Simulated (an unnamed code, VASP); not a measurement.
# CrTe2: VASP beside the unnamed code

Aim: how closely do two programs agree when they are given the same cell, functional and k mesh? The cell is taken from a series of runs on this material, whose earlier steps may have relaxed, scaled, displaced or heated it; both programs get it as it stands.

Program: the unnamed code. Level of theory: plane waves, with VASP 6.6.1 beside it; PBE. Results are calculated unless marked as measured.

## Step 1: The structure

The cell holds 3 atoms: 1 Cr and 2 Te. Cell: a = 3.482 Å, b = 3.482 Å, c = 31.000 Å, α = 90.0°, β = 90.0°, γ = 120.0°. Vacuum lies along c.

## Step 2: unnamed code: zone-centre phonons, PBE

The unnamed code runs on its default PAW (the set named soft_2) files.

Second derivatives magnify differences that forces hide, and they need a tight electronic threshold.

input.yaml reads:

```yaml
crystal:
  lattice:
    - [3.4816133192, 0.0, 0.0]
    - [-1.7408066596, 3.0151655806, 0.0]
    - [0.0, 0.0, 31.0]
  atoms:
    - { symbol: Cr, position: [0.3333333333, 0.6666666667, 0.3225806452] }
    - { symbol: Te, position: [0.6666666667, 0.3333333333, 0.3776519681] }
    - { symbol: Te, position: [0.6666666667, 0.3333333333, 0.2675093223] }
  periodic: [true, true, false]
kpoints:
  mp_grid: { grid: [12, 12, 1] }
hamiltonian:
  xc: pbe
scf:
  occupations: { method: fixed }
output:
  eigenvalues: true
phonons:
  method: dfpt
  dielectric: true
  raman: true
```

Command:

```console
$ dft run input.yaml --threads 8 --pin off --max-ram 14336MiB --backend cpu --events-out ev --progress --plain --runs-dir out
```

Numbers of over 12 decimals in the logs are rounded to 6 here.

The program printed:

```text
Warning: phonons.dielectric: true without phonons.rigid_motions: the static dielectric tensor ε⁰ will be withheld (ε∞, Z* and the rows of modes are given); for a crystal or a slab, whose only rigid motions are the translations, set phonons.rigid_motions: translations
Warning: crystal.symmetry: narrowed to the stabiliser of the run's FFT grids — unitary ops 12 → 6. A phonons.method: dfpt run fills in the rows of the dynamical matrix that it does not solve by its symmetry operations, which is exact only for operations that map its FFT grids onto themselves: filled in by any other, the frequencies could depend on the order in which like atoms are typed, or, by more than the grids' own error, on where the crystal sits among the grids' points. Excluded: 6 operations. The run can therefore solve more perturbations, solve them on more k-points, or both, and cost more. [rest of the remark cut]
Engine: dft, x86_64-unknown-linux-gnu
Pseudopotentials: kind: paw
Pseudopotential: Cr, paw, valence charge 14, recommended cutoff 420 eV (normal), Cr.paw
Pseudopotential: Te, paw, valence charge 16, recommended cutoff 420 eV (normal), Te.paw
Functional definition: PBE
  parameter kappa = 0.804
  parameter beta = 0.066725
  exchange = pbe_x(kappa = kappa, mu = beta*pi^2/3)
  correlation = pbe_c(beta = beta)
Crystal: 3 atoms, lattice volume = 325.427 Å³
Basis set: ecut = 420 eV, 6337 PW (Γ), exchange–correlation on 48×48×432 points (8 copies of the dense FFT grid, shifted against one another)
Bands: 28, of which v1, the nominal top of the filled ones, is band 23 counted from 1 (22 counted from 0)
Symmetry: 12 space group operations
k-points: 43 of 144 (irreducible under 2 space group operations, time reversal used)
Non-local potential: Cr, projectors of the file, l = 0: 3, l = 1: 2, l = 2: 3, l = 3: 1
Non-local potential: Te, projectors of the file, l = 0: 2, l = 1: 2, l = 2: 2, l = 3: 2
PAW form: soft (Blöchl's): semilocal exchange-correlation on the pseudo side does not see the compensation charge
PAW one-centre angular grid: Cr, 590 points (default); XC on 64 Gauss nodes
PAW one-centre angular grid: Te, 590 points (default); XC on 64 Gauss nodes
Initial density: superposition of atomic densities (neutral atoms: chi_scale 0, normalization atom), corrected by the library's trained network
Initial wavefunctions: pseudopotential atomic-orbital guess
Functional: x = pbe(κ = 0.804, μ = 0.219515), c = pbe(β = 0.066725)
SCF iter   1: F=—  HF=-17337.892980 eV  |F-HF|=—  |Δ(HF+E_count)|=         —  Δρ=1.68e-3  dr2=6.20e-3  ethr=1.77e-3  ⟨swp⟩=7.5  Hψ=5687  notcnv=0  defer=124
preconditioner: auto → Resta (q_TF=auto, 1.969 Å⁻¹)  ε∞=2.8  [insulator: Δε(μ)=0.532 eV  Ē_g=6.584 eV  n_scr=18 (ndim 8)  ℏωp=8.7 eV  f_vac=0.756  ε∞_Penn≈2.8  vacuum switching on, ρ_ref=3.1e-3 e/Å³]
SCF iter   2: F=—  HF=-17337.894146 eV  |F-HF|=—  |Δ(HF+E_count)|=   1.17e-3  Δρ=2.64e-3  dr2=3.47e-2  ethr=1.35e-5  ⟨swp⟩=4.8  Hψ=3454  notcnv=0  defer=128
SCF iter   3: F=—  HF=-17337.893616 eV  |F-HF|=—  |Δ(HF+E_count)|=   5.30e-4  Δρ=2.06e-3  dr2=1.97e-2  ethr=1.35e-5  ⟨swp⟩=4.0  Hψ=2517  notcnv=0  defer=129
SCF iter   4: F=—  HF=-17337.893252 eV  |F-HF|=—  |Δ(HF+E_count)|=   3.64e-4  Δρ=8.76e-4  dr2=3.55e-3  ethr=1.35e-5  ⟨swp⟩=2.9  Hψ=1610  notcnv=0  defer=129
SCF iter   5: F=—  HF=-17337.893471 eV  |F-HF|=—  |Δ(HF+E_count)|=   2.19e-4  Δρ=2.60e-4  dr2=3.06e-4  ethr=7.72e-6  ⟨swp⟩=2.0  Hψ=1619  notcnv=0  defer=129
SCF iter   6: F=—  HF=-17337.893480 eV  |F-HF|=—  |Δ(HF+E_count)|=   9.66e-6  Δρ=1.73e-5  dr2=1.20e-6  ethr=6.64e-7  ⟨swp⟩=2.3  Hψ=1594  notcnv=0  defer=126
SCF iter   7: F=—  HF=-17337.893548 eV  |F-HF|=—  |Δ(HF+E_count)|=   6.78e-5  Δρ=4.27e-6  dr2=1.27e-7  ethr=2.61e-9  ⟨swp⟩=4.3  Hψ=2831  notcnv=0  defer=129
SCF iter   8: F=—  HF=-17337.893548 eV  |F-HF|=—  |Δ(HF+E_count)|=   1.52e-7  Δρ=1.73e-6  dr2=1.11e-8  ethr=2.76e-10  ⟨swp⟩=3.0  Hψ=2066  notcnv=0  defer=127
SCF iter   9: F=—  HF=-17337.893548 eV  |F-HF|=—  |Δ(HF+E_count)|=   2.99e-8  Δρ=1.86e-7  dr2=1.66e-10  ethr=2.40e-11  ⟨swp⟩=3.1  Hψ=2021  notcnv=0  defer=127
SCF iter  10: F=-17337.893548 eV  HF=-17337.893548 eV  |F-HF|=8.73e-11  |Δ(HF+E_count)|=   1.91e-9  Δρ=7.18e-8  dr2=9.93e-12  ethr=1.00e-12  ⟨swp⟩=27.7  Hψ=12421  notcnv=0
SCF 1 converged in 10 iterations: F = -17337.893548 eV  dr2 = 9.93e-12
  greatest PAW one-centre occupation: 1.000 electrons in one spin orbital (limit 2), on the Cr atom at site 0 (counted from 0), in its partial waves of l = 0
DFPT response loops at Γ: preconditioner auto → none (the input reference at scf.mixing.eps_inf says where Resta's filter doesn't serve); β = 0.50; Broyden in place of MSR1
── the response to a field inside a basis, on 16×16×2 k-points: an SCF that follows is theirs, and a resumed run solves both again ──
Bands: 24, of which v1, the nominal top of the filled ones, is band 23 counted from 1 (22 counted from 0)
k-points: 136
Initial density: handed on by an earlier stage of this run
Initial wavefunctions: pseudopotential atomic-orbital guess (no wavefunctions were taken with the density)
Eigensolver: Dense (136 Hₖ)
SCF iter   1: F=—  HF=-17337.880464 eV  |F-HF|=—  |Δ(HF+E_count)|=         —  Δρ=5.85e-5  dr2=3.69e-6  ethr=1.00e-1
preconditioner: auto → Resta (q_TF=auto, 1.969 Å⁻¹)  ε∞=3.7  [insulator: Δε(μ)=0.532 eV  Ē_g=5.269 eV  n_scr=18 (ndim 8)  ℏωp=8.7 eV  f_vac=0.754  ε∞_Penn≈3.7  vacuum switching on, ρ_ref=2.0e-3 e/Å³]
SCF iter   2: F=—  HF=-17337.880468 eV  |F-HF|=—  |Δ(HF+E_count)|=   3.16e-6  Δρ=3.72e-5  dr2=2.12e-6  ethr=8.03e-9
SCF iter   3: F=—  HF=-17337.880472 eV  |F-HF|=—  |Δ(HF+E_count)|=   4.83e-6  Δρ=9.98e-5  dr2=4.90e-5  ethr=4.62e-9  recentre
SCF iter   4: F=—  HF=-17337.880469 eV  |F-HF|=—  |Δ(HF+E_count)|=   3.50e-6  Δρ=5.34e-6  dr2=5.92e-8  ethr=4.62e-9
SCF iter   5: F=—  HF=-17337.880469 eV  |F-HF|=—  |Δ(HF+E_count)|=   4.09e-8  Δρ=2.24e-6  dr2=2.43e-8  ethr=1.29e-10
SCF iter   6: F=—  HF=-17337.880469 eV  |F-HF|=—  |Δ(HF+E_count)|=   7.30e-9  Δρ=2.95e-7  dr2=4.39e-10  ethr=5.28e-11
SCF iter   7: F=-17337.880469 eV  HF=-17337.880469 eV  |F-HF|=2.55e-11  |Δ(HF+E_count)|=  2.40e-10  Δρ=1.30e-7  dr2=8.81e-11  ethr=1.00e-12
SCF 1 converged in 7 iterations: F = -17337.880469 eV  dr2 = 8.81e-11
DFPT response loops at Γ: mixed as the last ones told, above
DFPT response loops at Γ: mixed as the last ones told, above
SCF converged after 10 iterations
Free energy (F): -17337.893548 eV
Harris-Foulkes:  -17337.893548 eV  (|F-HF|=8.73e-11)
Internal energy: -17337.893548 eV  (E = F + TS)
E sigma→0 (E₀):  -17337.893548 eV
Fermi energy:    -4.818689 eV
--- Per-component energies (eV) ---
  E_band       = -1428.945308
  E_kinetic    = 706.105220
  E_local      = -113446.382824  (includes V_loc(G=0)·N_el)
  E_nonlocal   = -540.198321
  E_hartree    = 56619.974191
  E_xc         = -388.380598
  E_vxc        = -386.620278  (∫ρ·V_xc dr)
  E_paw        = -10521.238263  (= ΣΔE_a)
  E_vpaw       = -1001.797230  (= ΣTr[D̂ρ^β])
  E_aug_tail   = 0.000002  (compensation charges beyond the density's cutoff)
  E_ewald      = 50232.227045
  E_smearing   = -0.000000  (= −TS)
  E_closure    = 0.000000  (closes the sum)
  Σ components = -17337.893548   (vs F -17337.893548, Δ=0.00e0)
--- Band table (eV; the first three rows and the last of 43) ---
  k-point 0: bands = [... 19 lower, -6.0494, -5.4590, -5.4590, -5.0758, -1.7224 (-1.7224°), -1.7224 (-1.7224°), -1.7175, -1.7175, ... 1 higher]
  k-point 1: bands = [... 19 lower, -6.0071, -5.5494, -5.4780, -5.0846, -2.3068, -2.2448, -1.9534, -1.7394, ... 1 higher]
  k-point 2: bands = [... 19 lower, -5.8875, -5.7846, -5.6639, -5.1471, -3.2212, -3.0296, -2.4948, -1.7833, ... 1 higher]
  k-point 42: bands = [... 19 lower, -7.6279, -7.4882, -5.9871, -5.0291, -4.0429, -3.7972, -3.3803, -2.1272, ... 1 higher]
  ° read free of the cell's end (the report's vacuum.weakly_bound_levels)
--- Phonons (Γ-DFPT): 6 representative perturbations + reference, on 43 of 144 k-points (Σ response iterations 30) ---
  ASR residual: 3.772e-5 → 0.000e0 eV/Å²; symmetrization residual: 5.458e-5 eV/Å²
  The last average, over the group as it would stand without the narrowing to the FFT grids, took up to 2.636e-6 eV/Å² of the zone centre's force constants
  ASR residual per site (eV/Å²): 3.77e-5 2.16e-5 2.69e-5
  Γ frequencies (cm⁻¹): 0.00 0.00 0.00 102.94 102.94 161.30 262.82 262.82 330.60
  ε∞ (high-frequency dielectric tensor):
        7.017300     0.000000    -0.000000
        0.000000     7.017300     0.000000
       -0.000000     0.000000     1.199413
  α∞ (the layer's polarisability for a field applied outside it; Å, Gaussian; ε∞ is over the cell's 31.000 Å):
       14.844088     0.000000    -0.000000
        0.000000    14.844088     0.000000
       -0.000000     0.000000     0.491932
  ε⁰ (static dielectric tensor): not given — the deck does not say what the cell's rigid motions are, and on a molecule in a box or a wire the rigid rotations would enter the sum over the modes at Γ. For a crystal or a slab, whose only rigid motions are the translations, set phonons.rigid_motions: translations.
  Born effective charges Z* (e; rows j = field, columns β = displacement):
    site 0:
        -4.09833   -0.00000   -0.00000
        -0.00000   -4.09833   -0.00000
         0.00000   -0.00000   -0.14141
    site 1:
         2.04916    0.00000   -0.00000
         0.00000    2.04916    0.00000
        -0.00000    0.00000    0.07070
    site 2:
         2.04916   -0.00000    0.00000
         0.00000    2.04916    0.00000
        -0.00000    0.00000    0.07070
  Z* charge neutrality: 1.396e-3 e pre-enforcement
  solved inside a basis spanned on kpoints, on 16×16×2 k-points transformed towards the longest dipole: ε∞ is read to err by 2.6e-2, Z* by 1.8e-2 e (field_mesh: kpoints solves on kpoints); Z* is corrected for what the basis lacks
  Raman tensors (in the event stream and the table raman_tensors.tsv): an entry may err by 2.6e0 Å², one of the second-order susceptibility by 5.1e0 pm/V (basis, points and sum rule); their sum over the sites missed zero by 2.190e-3 Å² ahead of its enforcement
  optical modes at Γ without the LO–TO term, one row a degenerate level:
      ω (cm⁻¹)  modes    IR ((D/Å)²/amu)  static Raman (Å⁴/amu)  depolarisation
        102.94      2             0.0000                 0.2278           0.750
        161.30      1             0.0000               425.7997           0.118
        262.82      2            17.9420               124.2761           0.750
        330.60      1             0.0107                 0.0000               —
```

The job ended after 4.6 min (8 threads of Intel Xeon 6975P-C (Granite Rapids), shared host; peak memory 3.9 GiB).

(Continued in part 2 of 3.)

[Lines on the potential files, build, host, timing and source positions are cut from VASP's logs without a mark.]

[Logs are printed without paths, hosts, clocks, repeated set-up lines and the standing remarks that a program may print on its own settings, such as how far it seeks lower states.]

[Hosts, paths, dates, database ids (printed as entryN), source tags and the programs' standing remarks are cut or masked in the printed files.]

[VASP runs that did not converge can be left out without a line of their own.]
